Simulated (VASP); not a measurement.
# Adsorption sites of CO on Ag(111), part 6 of 8

Which site of Ag(111) does CO prefer, and what does it do to the work function?

VASP 6.6.1, plane waves and PAW; the level of theory is named at each step.

So far. Step 9 (Potential and states with the adsorbate, site ontop): The vacuum level lies 4.33 eV above the Fermi level at the upper face; the two faces differ by 0.11 eV, the step that the slab's dipole of -0.019 e·Å makes.

### Step 11. Going on with the relaxation, site bridge

Level of this step: PBE; plane waves and PAW (Ag, C, O) (VASP).

The input, INCAR:

```
SYSTEM = Ag12CO
PREC = Normal
ENCUT = 440
EDIFF = 1E-05
NELM = 120
ISMEAR = 1
SIGMA = 0.15
LREAL = Auto
ALGO = Fast
GGA = PE
NBANDS = 88
LASPH = .TRUE.
LORBIT = 11
LWAVE = .FALSE.
LCHARG = .FALSE.
KPAR = 4
IBRION = 1
NSW = 50
ISIF = 2
EDIFFG = -0.03
POTIM = 0.3
MAXMIX = 40
IDIPOL = 3
LDIPOL = .TRUE.
DIPOL = 0.5 0.5 0.53
```

The input, POSCAR:

```
Ag12CO
1.0
    5.8624623538      0.0000000000      0.0000000000
    2.9312311769      5.0770413271      0.0000000000
    0.0000000000      0.0000000000     19.7866804677
Ag C O
12 1 1
Selective dynamics
Direct
    0.1666666700      0.1666666700      0.3790428600  F F F
    0.6666666700      0.1666666700      0.3790428600  F F F
    0.1666666700      0.6666666700      0.3790428600  F F F
    0.6666666700      0.6666666700      0.3790428600  F F F
    0.8345114075      0.3328176528      0.4976779456  T T T
    0.3326709297      0.3328176528      0.4976779456  T T T
    0.8323673307      0.8352653286      0.4990657312  T T T
    0.3321740999      0.8356517901      0.4963595167  T T T
    0.9945355488      0.9980121888      0.6178942806  T T T
    0.5074522624      0.9980121888      0.6178942806  T T T
    0.9977471213      0.5045057574      0.6161137519  T T T
    0.5036173268      0.4927653464      0.6146734816  T T T
    0.2502384942      0.9995230116      0.6994125401  T T T
    0.2496020892      0.0007958215      0.7584453748  T T T
```

The input, KPOINTS:

```
Automatic mesh
0
Gamma
6 6 1
0 0 0
```

PAW data sets: Ag, C and O (PBE family, release 64).

Started as:

```sh
> mpirun -np 4 vasp_std
```

The log of the run:

```text
[... set-up lines as in an earlier step ...]
 entering main loop
       N       E                     dE             d eps       ncg     rms          rms(c)
DAV:   1     0.852990295870E+03    0.85299E+03   -0.60089E+04  2296   0.123E+03
DAV:   2    -0.158953376004E+01   -0.85458E+03   -0.80784E+03  2512   0.287E+02
DAV:   3    -0.475945287488E+02   -0.46005E+02   -0.44562E+02  2656   0.613E+01
DAV:   4    -0.487143960976E+02   -0.11199E+01   -0.10896E+01  2512   0.948E+00
[...]
RMM:  20    -0.447338910647E+02   -0.18198E-04   -0.94399E-07   850   0.277E-03    0.126E-03
RMM:  21    -0.447339074733E+02   -0.16409E-04   -0.30644E-07   502   0.213E-03    0.106E-03
RMM:  22    -0.447339144041E+02   -0.69309E-05   -0.12388E-07   457   0.215E-03
   1 F= -.44733914E+02 E0= -.44734037E+02  d E =-.447339E+02
[...]
2 F= -.44733865E+02 E0= -.44733965E+02  d E =0.490784E-04
[...]
3 F= -.44734089E+02 E0= -.44734193E+02  d E =-.223698E-03
[...]
4 F= -.44734211E+02 E0= -.44734300E+02  d E =-.121483E-03
 BRION: g(F)=  0.713E-04 g(S)=  0.000E+00 retain N=  2 mean eig= 1.57
 eig:   0.188  2.946
 reached required accuracy - stopping structural energy minimisation
```

It took 2 min on 4 MPI ranks of Intel Xeon 6975P-C (Granite Rapids), shared host; peak memory 2.2 GiB.

Parts of OUTCAR (step 11):

```text
  Total       -1.5059932     -0.2449449      0.5548629      0.0000000      0.0011484      0.0000000
  in kB       -4.0970371     -0.6663697      1.5094980      0.0000000      0.0031243      0.0000000
  external PRESSURE =      -1.0846363 kB  Pullay stress =       0.0000000 kB

 POSITION                                       TOTAL-FORCE (eV/Angst)
 -----------------------------------------------------------------------------------
      1.46562      0.84617      7.50000         0.000000     -0.035016     -0.046366
      4.39685      0.84617      7.50000        -0.000000     -0.021800     -0.034522
      2.93123      3.38469      7.50000         0.006429      0.033590     -0.021029
      5.86246      3.38469      7.50000        -0.006429      0.033590     -0.021029
      5.86799      1.68976      9.84768         0.001161      0.001099      0.005730
      2.92570      1.68976      9.84768        -0.001161      0.001099      0.005730
      7.32808      4.24094      9.87470        -0.000000      0.001618      0.002070
      4.39685      4.24190      9.82096         0.000000     -0.007992      0.001169
      8.75474      5.06709     12.22698        -0.009567      0.000072      0.014159
      5.90142      5.06709     12.22698         0.009567      0.000072      0.014159
      7.32808      2.56064     12.19258         0.000000     -0.008549      0.022293
      4.39685      2.50170     12.16436         0.000000      0.000585      0.022465
      4.39685      5.07506     13.84057        -0.000000      0.005290      0.018021
      1.46562      0.00379     15.00818         0.000000     -0.003660      0.017152
 -----------------------------------------------------------------------------------
    total drift:                               -0.000125      0.003835      0.037062

  FREE ENERGIE OF THE ION-ELECTRON SYSTEM (eV)
  ---------------------------------------------------
  free  energy   TOTEN  =       -44.7342105062 eV

  energy  without entropy=      -44.7344786714  energy(sigma->0) =      -44.73429989

[... 3 parts as in an earlier step ...]

[... 1 further part left out ...]
[key lines of the parts left out:]
E-fermi :   0.2930
```

The run keeps the 2 symmetry operations of its start, so it cannot find a distortion of lower symmetry.

Hardly anything moved in the relaxation; the energy changed by under 0.2 meV an atom.

The run ended after 4 ionic steps, 0.000 eV below its first step, once the forces on the free atoms met EDIFFG = -0.03.

VASP counts the dipole in electrons times Å, so a positive number points the physical dipole along −c.

### Step 12. Potential and states with the adsorbate, site bridge

The input, INCAR:

```
SYSTEM = Ag12CO
PREC = Normal
ENCUT = 440
EDIFF = 1E-06
NELM = 120
ISMEAR = 1
SIGMA = 0.15
LREAL = Auto
ALGO = Fast
GGA = PE
NBANDS = 88
LASPH = .TRUE.
LORBIT = 11
LWAVE = .FALSE.
LCHARG = .FALSE.
KPAR = 4
IDIPOL = 3
LDIPOL = .TRUE.
DIPOL = 0.5 0.5 0.531
LVHAR = .TRUE.
LVACPOTAV = .TRUE.
NEDOS = 1500
```

The input, POSCAR:

```
Ag12CO
1.0
    5.8624623538      0.0000000000      0.0000000000
    2.9312311769      5.0770413271      0.0000000000
    0.0000000000      0.0000000000     19.7866804677
Ag C O
12 1 1
Selective dynamics
Direct
    0.1666666700      0.1666666700      0.3790428600  F F F
    0.6666666700      0.1666666700      0.3790428600  F F F
    0.1666666700      0.6666666700      0.3790428600  F F F
    0.6666666700      0.6666666700      0.3790428600  F F F
    0.8345304725      0.3328246726      0.4976923074  T T T
    0.3326448448      0.3328246726      0.4976923074  T T T
    0.8323413412      0.8353173075      0.4990578868  T T T
    0.3322470176      0.8355059547      0.4963421596  T T T
    0.9943355528      0.9980393155      0.6179401156  T T T
    0.5076251318      0.9980393155      0.6179401156  T T T
    0.9978213873      0.5043572253      0.6162013327  T T T
    0.5036260333      0.4927479335      0.6147752771  T T T
    0.2501951227      0.9996097547      0.6994890308  T T T
    0.2496269183      0.0007461632      0.7584993786  T T T
```

KPOINTS is that of step 11.

Started as:

```sh
> mpirun -np 4 vasp_std
```

The log of the run:

```text
[... set-up lines as in an earlier step ...]
 entering main loop
       N       E                     dE             d eps       ncg     rms          rms(c)
DAV:   1     0.852962256454E+03    0.85296E+03   -0.60088E+04  2296   0.123E+03
DAV:   2    -0.159374009375E+01   -0.85456E+03   -0.80781E+03  2512   0.287E+02
DAV:   3    -0.475933990501E+02   -0.46000E+02   -0.44559E+02  2656   0.613E+01
DAV:   4    -0.487120561394E+02   -0.11187E+01   -0.10884E+01  2504   0.948E+00
[...]
RMM:  22    -0.447342061503E+02   -0.10312E-04   -0.19571E-07  1268   0.101E-03    0.107E-03
RMM:  23    -0.447342098639E+02   -0.37136E-05   -0.95871E-08   938   0.783E-04    0.952E-04
RMM:  24    -0.447342103496E+02   -0.48567E-06   -0.59875E-09   573   0.575E-04
 [... a notice as in an earlier step ...]

   1 F= -.44734210E+02 E0= -.44734300E+02  d E =0.267984E-03
```

The job ended after 78 s (4 MPI ranks; peak memory 2.1 GiB; 4.7 min of CPU time).

From OUTCAR (step 12):

```text
  Total       -1.5073115     -0.2461154      0.5520349      0.0000000      0.0010891      0.0000000
  in kB       -4.1006235     -0.6695540      1.5018045      0.0000000      0.0029629      0.0000000
  external PRESSURE =      -1.0894576 kB  Pullay stress =       0.0000000 kB

 POSITION                                       TOTAL-FORCE (eV/Angst)
 -----------------------------------------------------------------------------------
      1.46562      0.84617      7.50000        -0.000000     -0.034810     -0.048121
      4.39685      0.84617      7.50000         0.000000     -0.021595     -0.036283
      2.93123      3.38469      7.50000         0.006441      0.033791     -0.022771
      5.86246      3.38469      7.50000        -0.006441      0.033791     -0.022771
      5.86799      1.68976      9.84768         0.001538      0.001516      0.004994
      2.92570      1.68976      9.84768        -0.001538      0.001516      0.004994
      7.32808      4.24094      9.87470         0.000000      0.002610     -0.000143
      4.39685      4.24190      9.82096         0.000000     -0.010027     -0.001483
      8.75474      5.06709     12.22698        -0.013246      0.000650      0.015900
      5.90142      5.06709     12.22698         0.013246      0.000650      0.015900
      7.32808      2.56064     12.19258         0.000000     -0.010597      0.026455
      4.39685      2.50170     12.16436         0.000000      0.000612      0.027712
      4.39685      5.07506     13.84057         0.000000      0.005570      0.017913
      1.46562      0.00379     15.00818        -0.000000     -0.003679      0.017702
 -----------------------------------------------------------------------------------
    total drift:                               -0.000123      0.001025      0.062785

  FREE ENERGIE OF THE ION-ELECTRON SYSTEM (eV)
  ---------------------------------------------------
  free  energy   TOTEN  =       -44.7342103496 eV

  energy  without entropy=      -44.7344783331  energy(sigma->0) =      -44.73429968

[... 2 parts as in an earlier step ...]

[... 1 further part left out ...]
[key lines of the parts left out:]
E-fermi :   0.2928
```

The map of layer states is cut here 0.5 eV above the Fermi level, so it leaves out the states above that.

At the end the adsorbate's closest contact with the slab is C-Ag at 2.21 Å, 1.50 Å to the side of the slab's atom, and its lowest atom lies 1.61 Å above the highest atom of the slab.

The vacuum level lies 4.83 eV above the Fermi level at the upper face; the two faces differ by 0.52 eV, the step that the slab's dipole of 0.085 e·Å makes.

VASP counts the dipole in electrons times Å, so a positive number points the physical dipole along −c.

The program found no field-free point at its default tolerance, but its printed level agrees with the flat part of the planar average.

On this mesh the fine structure of the density of states is sampling noise, and high empty states may be cut by the number of bands.

### Step 13. Relaxing the adsorbate

The input, INCAR:

```
SYSTEM = Ag12CO
PREC = Normal
ENCUT = 440
EDIFF = 1E-05
NELM = 120
ISMEAR = 1
SIGMA = 0.15
LREAL = Auto
ALGO = Fast
GGA = PE
NBANDS = 88
LASPH = .TRUE.
LORBIT = 11
LWAVE = .FALSE.
LCHARG = .FALSE.
KPAR = 4
IBRION = 2
NSW = 50
ISIF = 2
EDIFFG = -0.03
POTIM = 0.4
MAXMIX = 40
IDIPOL = 3
LDIPOL = .TRUE.
DIPOL = 0.5 0.5 0.528
```

The input, POSCAR:

```
Ag12CO
1.0
    5.8624623538      0.0000000000      0.0000000000
    2.9312311769      5.0770413271      0.0000000000
    0.0000000000      0.0000000000     19.7866804677
Ag C O
12 1 1
Selective dynamics
Direct
    0.1666666700      0.1666666700      0.3790428600  F F F
    0.6666666700      0.1666666700      0.3790428600  F F F
    0.1666666700      0.6666666700      0.3790428600  F F F
    0.6666666700      0.6666666700      0.3790428600  F F F
    0.8333333300      0.3333333300      0.4985400900  T T T
    0.3333333300      0.3333333300      0.4985400900  T T T
    0.8333333300      0.8333333300      0.4985400900  T T T
    0.3333333300      0.8333333300      0.4985400900  T T T
    0.0000000000      0.0000000000      0.6181427100  T T T
    0.5000000000      0.0000000000      0.6181427100  T T T
    0.0000000000      0.5000000000      0.6181427100  T T T
    0.5000000000      0.5000000000      0.6181427100  T T T
    0.1666666700      0.1666666700      0.6762626100  T T T
    0.1666666700      0.1666666700      0.7343825200  T T T
```

KPOINTS is that of step 12.

Started as:

```sh
> mpirun -np 4 vasp_std
```

The log of the run:

```text
[... set-up lines as in an earlier step ...]
 entering main loop
       N       E                     dE             d eps       ncg     rms          rms(c)
DAV:   1     0.857894916472E+03    0.85789E+03   -0.60220E+04  1248   0.122E+03
DAV:   2    -0.614424485861E+00   -0.85851E+03   -0.81272E+03  1352   0.288E+02
DAV:   3    -0.478618155550E+02   -0.47247E+02   -0.45475E+02  1408   0.618E+01
DAV:   4    -0.491809746981E+02   -0.13192E+01   -0.12905E+01  1336   0.103E+01
[...]
RMM:  21    -0.442076681441E+02   -0.19255E-04   -0.59592E-07   319   0.244E-03    0.107E-03
RMM:  22    -0.442076794672E+02   -0.11323E-04   -0.18739E-07   252   0.227E-03    0.109E-03
RMM:  23    -0.442076815930E+02   -0.21259E-05   -0.34451E-08   208   0.212E-03
   1 F= -.44207682E+02 E0= -.44213140E+02  d E =-.442077E+02
[... from here on, the cycles between the ionic steps are left out ...]
   2 F= -.43607387E+02 E0= -.43612753E+02  d E =0.600295E+00
   5 F= -.44629656E+02 E0= -.44635549E+02  d E =-.295848E+00
   9 F= -.44679060E+02 E0= -.44685058E+02  d E =-.402078E-01
  13 F= -.44707848E+02 E0= -.44713756E+02  d E =-.219989E-01
  17 F= -.44739843E+02 E0= -.44745223E+02  d E =-.319951E-01
  21 F= -.44742784E+02 E0= -.44748355E+02  d E =-.222795E-02
  25 F= -.44747744E+02 E0= -.44753392E+02  d E =-.438812E-02
  29 F= -.44750045E+02 E0= -.44755832E+02  d E =-.653253E-03
  33 F= -.44750764E+02 E0= -.44756555E+02  d E =-.376471E-03
  37 F= -.44754660E+02 E0= -.44760260E+02  d E =-.389637E-02
  41 F= -.44755976E+02 E0= -.44761564E+02  d E =-.123409E-02
  45 F= -.44758857E+02 E0= -.44764176E+02  d E =-.411514E-02
  49 F= -.44759724E+02 E0= -.44765021E+02  d E =-.842077E-03
  50 F= -.44760855E+02 E0= -.44766138E+02  d E =-.197307E-02
[...]
opt :   1.6505  next Energy=   -44.762488 (dE=-0.361E-02)
```

The job ended after 9.7 min (4 MPI ranks; peak memory 1.9 GiB).

From OUTCAR (step 13):

```text
 dipolmoment           0.000000      0.000000      0.098536 electrons x Angstroem

 k-point     1 :       0.0000    0.0000    0.0000
  band No.  band energies     occupation
    ...
     64      -2.6266      2.00000
     65      -2.5654      2.00000
     66      -2.5425      2.00000
     67      -2.5425      2.00000
     68      -0.6568      2.00000
     69       0.3835      0.09588
     70       0.3835      0.09568
     71       0.5469     -0.03138
     72       0.9533     -0.00000
     73       1.0143     -0.00000
    ...

  Total       -0.8361245     -0.8361245      1.3061788      0.0000000      0.0000000      0.0000000
  in kB       -2.2746669     -2.2746669      3.5534444      0.0000000      0.0000000      0.0000000
  external PRESSURE =      -0.3319631 kB  Pullay stress =       0.0000000 kB

 POSITION                                       TOTAL-FORCE (eV/Angst)
 -----------------------------------------------------------------------------------
      1.46562      0.84617      7.50000        -0.000000     -0.000000     -0.088373
      4.39685      0.84617      7.50000        -0.000000     -0.003296     -0.108788
      2.93123      3.38469      7.50000        -0.002854      0.001648     -0.108788
      5.86246      3.38469      7.50000         0.002854      0.001648     -0.108788
      5.87145      1.68716      9.81981         0.000361     -0.000208      0.030503
      2.92224      1.68716      9.81981        -0.000361     -0.000208      0.030503
      7.32808      4.23087      9.84643        -0.000000      0.000000      0.171508
      4.39685      4.24125      9.81981        -0.000000      0.000417      0.030503
      8.76313      5.05940     12.20759        -0.045824     -0.026456      0.029933
      5.89302      5.05940     12.20759         0.045824     -0.026456      0.029933
      7.32808      2.57381     12.20759         0.000000      0.052913      0.029933
      4.39685      2.53852     12.13536        -0.000000     -0.000000      0.012593
      1.46562      0.84617     13.69233        -0.000000      0.000000     -0.045116
      1.46562      0.84617     14.86517        -0.000000     -0.000000      0.094446
 -----------------------------------------------------------------------------------
    total drift:                               -0.000087     -0.000050      0.079040

  FREE ENERGIE OF THE ION-ELECTRON SYSTEM (eV)
  ---------------------------------------------------
  free  energy   TOTEN  =       -44.7608549578 eV

  energy  without entropy=      -44.7767043815  energy(sigma->0) =      -44.76613810

 vacuum level on the upper side and lower side of the slab         5.088         4.488

[... 6 parts as in an earlier step ...]

[... 13 further parts left out ...]
[key lines of the parts left out:]
E-fermi :   0.2817
```

The steps of the relaxation (22 of 50):

| step | energy less that of the first step (eV) | largest force (eV/Å) |
| --- | --- | --- |
| 1 | 0.0000 | 4.2519 |
| 3 | -0.1261 | 3.3630 |
| 6 | -0.4093 | 3.1515 |
| 8 | -0.4476 | 0.9331 |
| 10 | -0.4695 | 0.9899 |
| 13 | -0.5002 | 1.8532 |
| 15 | -0.5096 | 1.6086 |
| 17 | -0.5322 | 0.4738 |
| 20 | -0.5353 | 0.2746 |
| 22 | -0.5357 | 0.3792 |
| 24 | -0.5397 | 0.1879 |
| 27 | -0.5415 | 0.1587 |
| 29 | -0.5424 | 0.2668 |
| 31 | -0.5427 | 0.2142 |
| 34 | -0.5435 | 0.1511 |
| 36 | -0.5461 | 0.3069 |
| 38 | -0.5471 | 0.5544 |
| 41 | -0.5483 | 0.4617 |
| 43 | -0.5509 | 0.2019 |
| 45 | -0.5512 | 0.2017 |
| 48 | -0.5514 | 0.2023 |
| 50 | -0.5532 | 0.1715 |

The atoms that moved most (Å):

| atom | dx | dy | dz | length |
| --- | --- | --- | --- | --- |
| O14 | 0.000 | 0.000 | 0.334 | 0.334 |
| C13 | 0.000 | 0.000 | 0.311 | 0.311 |
| Ag12 | 0.000 | 0.000 | -0.096 | 0.096 |
| Ag8 | 0.000 | 0.010 | -0.045 | 0.046 |
| Ag5 | 0.009 | -0.005 | -0.045 | 0.046 |
| Ag6 | -0.009 | -0.005 | -0.045 | 0.046 |
| Ag10 | 0.031 | -0.018 | -0.023 | 0.042 |
| Ag11 | 0.000 | 0.035 | -0.023 | 0.042 |

The relaxed structure:

```cif
data_structure
_symmetry_space_group_name_H-M 'P 1'
_symmetry_Int_Tables_number 1
_cell_length_a 5.8625
_cell_length_b 5.8625
_cell_length_c 19.7867
_cell_angle_alpha 90.000
_cell_angle_beta 90.000
_cell_angle_gamma 60.000
_cell_volume 588.93
loop_
_atom_site_label
_atom_site_type_symbol
_atom_site_fract_x
_atom_site_fract_y
_atom_site_fract_z
_atom_site_occupancy
Ag1 Ag 0.16667 0.16667 0.37904 1
Ag2 Ag 0.66667 0.16667 0.37904 1
Ag3 Ag 0.16667 0.66667 0.37904 1
Ag4 Ag 0.66667 0.66667 0.37904 1
Ag5 Ag 0.83538 0.33231 0.49628 1
Ag6 Ag 0.33231 0.33231 0.49628 1
Ag7 Ag 0.83333 0.83333 0.49763 1
Ag8 Ag 0.33231 0.83538 0.49628 1
Ag9 Ag 0.99652 0.99652 0.61696 1
Ag10 Ag 0.50695 0.99652 0.61696 1
Ag11 Ag 0.99652 0.50695 0.61696 1
Ag12 Ag 0.50000 0.50000 0.61331 1
C13 C 0.16667 0.16667 0.69200 1
O14 O 0.16667 0.16667 0.75127 1
```

The run used up its steps with a largest force of 0.17 eV/Å at its last finished step, so it is continued.

[end of part 6 of 8]

[Lines on the potential files, build, host, timing and source positions are cut from VASP's logs without a mark.]

[Logs are printed without paths, hosts, clocks, repeated set-up lines and the standing remarks that a program may print on its own settings, such as how far it seeks lower states.]

[Hosts, paths, dates, database ids (printed as entryN), source tags and the programs' standing remarks are cut or masked in the printed files.]

[Runs that stopped without an error message from VASP are left out.]

[In band tables of VASP the shares of atoms and orbitals are scaled to a sum of 1 inside the atoms' spheres.]
